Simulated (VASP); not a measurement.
Set up this calculation in VASP 6.6.1, as the native input.

| Property | Result |
| --- | --- |
| Task | single point |
| Functional | PBE |
| Potentials or basis | VASP PAW PBE potentials, release 64 (Hf_pv, Cl) |
| Cutoff | 400 eV |
| k mesh | 1 × 1 × 1 |
| Occupations | gaussian, width 0.01 eV |
| Spin | no spin polarisation |
| Further INCAR settings | ALGO = Normal; EDIFF = 1e-06; NBANDS = 27; ISYM = 0 |

The structure of HfCl4 lies in POSCAR:

```
HfCl4                                   
1.0
   14.0357389530      0.0000000000      0.0000000000
    0.0000000000     14.5357389530      0.0000000000
    0.0000000000      0.0000000000     15.0357389530
  Hf              Cl            
     1     4
Selective dynamics
Direct
     0.4999965332999992    0.5034335218999999    0.4999968914000021   F   F   F
     0.3593349257113573    0.4636941426053553    0.4305696365705056   T   T   T
     0.4774700589980844    0.5049893816623121    0.6519617748462556   T   T   T
     0.6162860885984364    0.3975099538677884    0.4644065634654810   T   T   T
     0.5469127531447759    0.6475697272942381    0.4530654316724682   T   T   T
```

The input as run:

INCAR

```
ALGO = Normal
EDIFF = 1E-6
ENCUT = 400
GGA = PE
ISIF = 2
ISMEAR = 0
ISYM = 0
LASPH = True
LCHARG = False
LREAL = False
LWAVE = False
NBANDS = 27
NELM = 60
PREC = Accurate
SIGMA = 0.01
```

KPOINTS

```
k-points
0
Gamma
  1 1 1
```

Potentials or basis: VASP PAW PBE potentials, release 64 (Hf_pv, Cl).

Run with:

```console
$ cat potpaw_PBE.64/Hf_pv/POTCAR potpaw_PBE.64/Cl/POTCAR > POTCAR
$ mpirun -np 1 vasp_gam > vasp.out
```

Results of the run:

- Largest force: 0.029 eV/Å
- Gap between the frontier levels: 5.36 eV

Caveat: spin-orbit coupling is left out, which moves the levels of the heavy elements.

Wall time 3.5 min on 1 thread of Intel(R) Xeon(R) Platinum 8375C CPU @ 2.90GHz (Ice Lake) (shared host), peak memory 1.3 GiB.
